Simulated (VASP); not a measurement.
Method: optB86b-vdW, VASP's PBE PAW potentials (set 64) (plane waves; VASP 6.6.1).

The input files of a VASP run:

### INCAR
```
SYSTEM = Ag2O
PREC = Accurate
ENCUT = 520
EDIFF = 1E-6
NELM = 100
ALGO = Normal
LREAL = .FALSE.
LASPH = .TRUE.
ISMEAR = 1
SIGMA = 0.1
GGA = MK
PARAM1 = 0.1234
PARAM2 = 1.0
LUSE_VDW = .TRUE.
AGGAC = 0.0
LMAXMIX = 4
LWAVE = .FALSE.
LCHARG = .FALSE.
IBRION = 2
ISIF = 3
NSW = 60
EDIFFG = -0.02
```

### POSCAR
```
Ag2O
1.0
  4.7498798557   0.0000000000   0.0000000000
  0.0000000000   4.7498798557   0.0000000000
  0.0000000000   0.0000000000   4.7498798557
Ag O
4 2
Cartesian
  3.5624098918   1.1874699639   3.5624098918
  1.1874699639   3.5624098918   3.5624098918
  3.5624098918   3.5624098918   1.1874699639
  1.1874699639   1.1874699639   1.1874699639
  0.0000000000   0.0000000000   0.0000000000
  2.3749399278   2.3749399278   2.3749399278
```

KPOINTS:
```
Automatic
0
gamma
6 6 6
0 0 0
```

POTCAR, in this order: Ag O (PBE.64 set). Program: vasp_std.

Output of the run:

OUTCAR:
```
 ion  position               nearest neighbor table
   1  0.750  0.250  0.750-   5 2.06   6 2.06   4 3.36   2 3.36   3 3.36   3 3.36   4 3.36   2 3.36
                             3 3.36   3 3.36   2 3.36   4 3.36   4 3.36   2 3.36
   2  0.250  0.750  0.750-   5 2.06   6 2.06   4 3.36   1 3.36   3 3.36   3 3.36   4 3.36   1 3.36
                             4 3.36   4 3.36   1 3.36   3 3.36   3 3.36   1 3.36
   3  0.750  0.750  0.250-   5 2.06   6 2.06   4 3.36   1 3.36   2 3.36   1 3.36   2 3.36   1 3.36
                             4 3.36   1 3.36   2 3.36   4 3.36   2 3.36   4 3.36
   4  0.250  0.250  0.250-   5 2.06   6 2.06   3 3.36   1 3.36   2 3.36   1 3.36   2 3.36   2 3.36
                             3 3.36   2 3.36   1 3.36   3 3.36   1 3.36   3 3.36
   5  0.000  0.000  0.000-   1 2.06   2 2.06   3 2.06   4 2.06
   6  0.500  0.500  0.500-   1 2.06   2 2.06   3 2.06   4 2.06
  LATTYP: Found a simple cubic cell.
 ALAT       =     4.7498798557
 Subroutine PRICEL returns:
 Original cell was already a primitive cell.
 Subroutine GETGRP returns: Found 48 space group operations
The static configuration has the point symmetry T_d .
 The point group associated with its full space group is O_h .
The dynamic configuration has the point symmetry T_d .
 Subroutine INISYM returns: Found 48 space group operations
 Subroutine IBZKPT returns following result:
 Found     20 irreducible k-points:

 Following reciprocal coordinates:
            Coordinates               Weight
...
```

### OSZICAR
```
       N       E                     dE             d eps       ncg     rms          rms(c)
DAV:   1     0.399354835958E+03    0.39935E+03   -0.28836E+04  1320   0.163E+03
DAV:   2     0.132073639423E+02   -0.38615E+03   -0.37400E+03  1436   0.360E+02
DAV:   3    -0.101244174993E+02   -0.23332E+02   -0.23003E+02  1516   0.860E+01
DAV:   4    -0.104445136527E+02   -0.32010E+00   -0.31940E+00  1370   0.106E+01
DAV:   5    -0.104479759473E+02   -0.34623E-02   -0.34615E-02  1539   0.108E+00    0.208E+01
DAV:   6    -0.664176282356E+01    0.38062E+01   -0.25378E+01  1620   0.373E+01    0.122E+01
DAV:   7    -0.634061710651E+01    0.30115E+00   -0.23693E+00  1474   0.127E+01    0.879E+00
DAV:   8    -0.645180350919E+01   -0.11119E+00   -0.16052E+00  1405   0.684E+00    0.408E+00
DAV:   9    -0.632068209817E+01    0.13112E+00   -0.40920E-01  1631   0.400E+00    0.891E-01
DAV:  10    -0.631972975747E+01    0.95234E-03   -0.37676E-02  1339   0.112E+00    0.220E-01
DAV:  11    -0.631976851929E+01   -0.38762E-04   -0.86720E-04  1600   0.174E-01    0.149E-01
DAV:  12    -0.631980554555E+01   -0.37026E-04   -0.16465E-04  1370   0.104E-01    0.450E-02
DAV:  13    -0.631977361894E+01    0.31927E-04   -0.14045E-04  1921   0.904E-02    0.115E-02
DAV:  14    -0.631977530957E+01   -0.16906E-05   -0.15060E-05  1335   0.250E-02    0.109E-02
DAV:  15    -0.631977477858E+01    0.53099E-06   -0.29134E-06  1100   0.103E-02
   1 F= -.63197748E+01 E0= -.63199388E+01  d E =-.631977E+01
```

File OUTCAR:
```
------------------------ aborting loop because EDIFF is reached ----------------------------------------
  FORCE on cell =-STRESS in cart. coord.  units (eV):
  Direction    XX          YY          ZZ          XY          YZ          ZX
  --------------------------------------------------------------------------------------
  Total       -0.0006116     -0.0006116     -0.0006116     -0.0000000      0.0000000     -0.0000000
  in kB       -0.0091437     -0.0091437     -0.0091437     -0.0000000      0.0000000     -0.0000000
  external PRESSURE =      -0.0091437 kB  Pullay stress =       0.0000000 kB
  volume of cell :      107.16
      direct lattice vectors                 reciprocal lattice vectors
     4.749879856  0.000000000  0.000000000     0.210531641  0.000000000  0.000000000
     0.000000000  4.749879856  0.000000000     0.000000000  0.210531641  0.000000000
     0.000000000  0.000000000  4.749879856     0.000000000  0.000000000  0.210531641
  FREE ENERGIE OF THE ION-ELECTRON SYSTEM (eV)
  ---------------------------------------------------
  free  energy   TOTEN  =        -6.3197747786 eV

  energy  without entropy=       -6.3202668599  energy(sigma->0) =       -6.31993881

 reached required accuracy - stopping structural energy minimisation
```
(Selected blocks of OUTCAR.)

The compound is Ag2O in the cuprite structure. It was relaxed first. The start is the result of an earlier pass.
